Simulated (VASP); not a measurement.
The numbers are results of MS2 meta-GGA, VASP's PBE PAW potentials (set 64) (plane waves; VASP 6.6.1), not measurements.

The input files of a VASP run:

INCAR:
```
SYSTEM=NbC
PREC=Accurate; ENCUT=520; LREAL=.FALSE.
LASPH=.TRUE.
EDIFF=1E-7; NELM=100; ALGO=Normal
LMAXMIX=4; LMIXTAU=.TRUE.
ISMEAR=-5
METAGGA=MS2
ISIF=2
LWAVE=.FALSE.; LCHARG=.FALSE.; LORBIT=11
NEDOS=601
```

### KPOINTS_OPT
```
k-points along high-symmetry lines
10
Line-mode
Reciprocal
  0.000000   0.000000   0.000000 ! GAMMA
  0.500000   0.000000   0.500000 ! X

  0.500000   0.000000   0.500000 ! X
  0.625000   0.250000   0.625000 ! U

  0.375000   0.375000   0.750000 ! K
  0.000000   0.000000   0.000000 ! GAMMA

  0.000000   0.000000   0.000000 ! GAMMA
  0.500000   0.500000   0.500000 ! L

  0.500000   0.500000   0.500000 ! L
  0.500000   0.250000   0.750000 ! W

  0.500000   0.250000   0.750000 ! W
  0.500000   0.000000   0.500000 ! X
```

**KPOINTS**
```
Automatic mesh
0
Gamma
16 16 16
0 0 0
```

**POSCAR**
```
NbC
1
   -0.0000000000     2.2328684145     2.2328684145
    2.2328684145    -0.0000000000     2.2328684145
    2.2328684145     2.2328684145     0.0000000000
Nb C
1 1
Direct
  0.0000000000   0.0000000000   0.0000000000
  0.5000000000   0.5000000000   0.5000000000
```

POTCAR, in this order: Nb_sv C (PBE.64 set). Program: vasp_std.

Output of the run:

File OSZICAR:
```
       N       E                     dE             d eps       ncg     rms          rms(c)
DAV:   1     0.113208852225E+03    0.11321E+03   -0.86717E+03  3480   0.134E+03
DAV:   2    -0.441447676572E+02   -0.15735E+03   -0.14994E+03  4108   0.480E+02
DAV:   3    -0.553958757798E+02   -0.11251E+02   -0.10905E+02  6216   0.936E+01
DAV:   4    -0.560097964523E+02   -0.61392E+00   -0.58876E+00  4816   0.181E+01
DAV:   5    -0.560567817768E+02   -0.46985E-01   -0.43069E-01  5300   0.414E+00    0.290E+01
DAV:   6    -0.187536900443E+02    0.37303E+02   -0.74467E+01  4632   0.763E+01    0.666E+00
DAV:   7    -0.240030201656E+02   -0.52493E+01   -0.19860E+01  5048   0.400E+01    0.868E+00
DAV:   8    -0.224693970872E+02    0.15336E+01   -0.14753E+00  4408   0.141E+01    0.660E+00
DAV:   9    -0.217453870503E+02    0.72401E+00   -0.16700E+00  6196   0.157E+01    0.202E+00
DAV:  10    -0.217657598353E+02   -0.20373E-01   -0.53024E-01  5128   0.111E+01    0.109E+00
DAV:  11    -0.218397682996E+02   -0.74008E-01   -0.29155E-01  5264   0.622E+00    0.138E+00
DAV:  12    -0.218701051912E+02   -0.30337E-01   -0.47136E-02  4820   0.195E+00    0.775E-01
DAV:  13    -0.219786508306E+02   -0.10855E+00   -0.17170E-01  4844   0.395E+00    0.268E-01
DAV:  14    -0.219808507292E+02   -0.21999E-02   -0.38256E-02  6464   0.177E+00    0.281E-01
DAV:  15    -0.219811323681E+02   -0.28164E-03   -0.23463E-03  5772   0.497E-01    0.955E-02
DAV:  16    -0.219811820239E+02   -0.49656E-04   -0.58686E-04  5424   0.218E-01    0.300E-02
DAV:  17    -0.219811641644E+02    0.17860E-04   -0.10993E-04  4200   0.128E-01    0.170E-02
DAV:  18    -0.219811755364E+02   -0.11372E-04   -0.18977E-05  6260   0.526E-02    0.982E-03
DAV:  19    -0.219811742742E+02    0.12622E-05   -0.12070E-06  4504   0.113E-02    0.544E-03
DAV:  20    -0.219811741773E+02    0.96909E-07   -0.33573E-06  5588   0.195E-02    0.416E-03
DAV:  21    -0.219811743079E+02   -0.13063E-06   -0.44928E-07  3756   0.719E-03    0.147E-03
DAV:  22    -0.219811740955E+02    0.21236E-06   -0.29699E-07  3392   0.459E-03    0.688E-04
DAV:  23    -0.219811743305E+02   -0.23502E-06   -0.32156E-08  2056   0.237E-03    0.651E-04
DAV:  24    -0.219811744518E+02   -0.12127E-06   -0.94473E-09  1968   0.193E-03    0.145E-04
DAV:  25    -0.219811745178E+02   -0.65997E-07   -0.32492E-09  2004   0.762E-04
   1 F= -.21981175E+02 E0= -.21981175E+02  d E =0.000000E+00
       N       E                     dE             ncg
```

**OUTCAR**
```
------------------------ aborting loop because EDIFF is reached ----------------------------------------
  FORCE on cell =-STRESS in cart. coord.  units (eV):
  Direction    XX          YY          ZZ          XY          YZ          ZX
  --------------------------------------------------------------------------------------
  Total        0.0027676      0.0027676      0.0027676     -0.0000000      0.0000000      0.0000000
  in kB        0.1991596      0.1991596      0.1991596     -0.0000000      0.0000000      0.0000000
  external PRESSURE =       0.1991596 kB  Pullay stress =       0.0000000 kB
  volume of cell :       22.26
      direct lattice vectors                 reciprocal lattice vectors
     0.000000000  2.232868414  2.232868414    -0.223927213  0.223927213  0.223927213
     2.232868414  0.000000000  2.232868414     0.223927213 -0.223927213  0.223927213
     2.232868414  2.232868414  0.000000000     0.223927213  0.223927213 -0.223927213
 POSITION                                       TOTAL-FORCE (eV/Angst)
 -----------------------------------------------------------------------------------
      0.00000      0.00000      0.00000         0.000000     -0.000000      0.000000
      2.23287      2.23287      2.23287        -0.000000      0.000000     -0.000000
 -----------------------------------------------------------------------------------
    total drift:                                0.000000     -0.000000     -0.000000
  FREE ENERGIE OF THE ION-ELECTRON SYSTEM (eV)
  ---------------------------------------------------
  free  energy   TOTEN  =       -21.9811745178 eV

  energy  without entropy=      -21.9811745178  energy(sigma->0) =      -21.98117452

 total charge

# of ion       s       p       d       tot
------------------------------------------
    1        2.164   6.083   2.326  10.573
    2        0.894   1.537   0.000   2.431
--------------------------------------------------
tot          3.058   7.620   2.326  13.004
```
(Selected blocks of OUTCAR.)

For a metal the tetrahedron method with Blöchl corrections gives inexact stress and forces.

The compound is NbC in the rock salt structure. It was relaxed first. The electron count is odd and the run is not spin-polarised, which forces a metal.
